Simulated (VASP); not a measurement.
Write the native input for VASP 6.6.1 that does the following.

| Property | Result |
| --- | --- |
| Task | single point |
| Functional | vdW-DF |
| Potentials or basis | VASP PAW PBE potentials, release 64 (Ni, C) |
| Cutoff | 520 eV |
| k mesh | 12 × 12 × 1 |
| Occupations | fermi-dirac, width 0.05 eV |
| Spin | collinear spin, ferromagnetic start |
| Starting moments | [1.0, 1.0, 1.0, 1.0, 1.0, 0.0, 0.0] μB |
| Further INCAR settings | ALGO = Normal; EDIFF = 1e-07 |

The structure of Ni5C2 lies in POSCAR:

```
Ni5C2
1.0
    2.4920000000      0.0000000000      0.0000000000
   -1.2460000000      2.1581353062      0.0000000000
    0.0000000000      0.0000000000     23.4860000000
Ni C
5 2
Direct
    0.0000000000      0.0000000000      0.2767606234
    0.3333333333      0.6666666667      0.3633654092
    0.6666666667      0.3333333333      0.4499701950
    0.0000000000      0.0000000000      0.5365749808
    0.3333333333      0.6666666667      0.6231797667
    0.3333333333      0.6666666667      0.7232393766
    0.6666666667      0.3333333333      0.7232393766
```

The cell was built by a generator and needn't be a form met in nature.

These files were run (other wordings do the same):

INCAR

```
SYSTEM = Ni5C2
PREC     = Accurate       ! precision mode
ENCUT    = 520            ! plane-wave cutoff, eV
EDIFF    = 1E-7           ! SCF threshold, eV
ISMEAR   = -1             ! smearing method
SIGMA    = 0.05           ! smearing width, eV
LREAL    = .False.        ! projectors in reciprocal space
LASPH    = .True.         ! aspherical terms in the spheres
NELM     = 150            ! most SCF steps
ALGO     = Normal         ! electronic algorithm
ISIF     = 2              ! what is computed and relaxed
LWAVE    = .False.        ! write WAVECAR
LCHARG   = .True.         ! write CHGCAR
ISPIN    = 2              ! spin polarisation
MAGMOM   = 1 1 1 1 1 0 0  ! initial moments
LORBIT   = 11             ! projections on sites
LMAXMIX  = 4              ! l up to which the mixer works
GGA      = RE             ! functional
LUSE_VDW = .True.       
AGGAC    = 0.0          
LELF     = .True.         ! ELF
LVHAR    = .True.       
LVACPOTAV= .True.
```

KPOINTS

```
regular mesh
0
Gamma
  12 12 1
  0 0 0
```

Potentials or basis: VASP PAW PBE potentials, release 64 (Ni, C).

Run with:

```sh
$ cat potpaw_PBE.64/Ni/POTCAR potpaw_PBE.64/C/POTCAR > POTCAR
$ mpirun -np 1 vasp_std > vasp.out
```

Results of the run:

* Largest force: 0.203 eV/Å
* Band gap on the k mesh: none (metal or under the smearing width)
* Net moment: 3.20 μB per cell
* Site moments: Ni +0.67, +0.68, +0.65, +0.66, +0.60; C -0.01, +0.02 μB
* Valence electrons inside the program's atomic spheres: Ni 9.19, 9.31, 9.32, 9.27; C 2.64, 2.62

Caveat: the PAW data sets were made with another functional, which shifts forces and pressure a little.

Wall time 10 min on 1 thread of Intel(R) Xeon(R) 6975P-C (Granite Rapids), with other jobs on the host, peak memory 0.76 GiB.
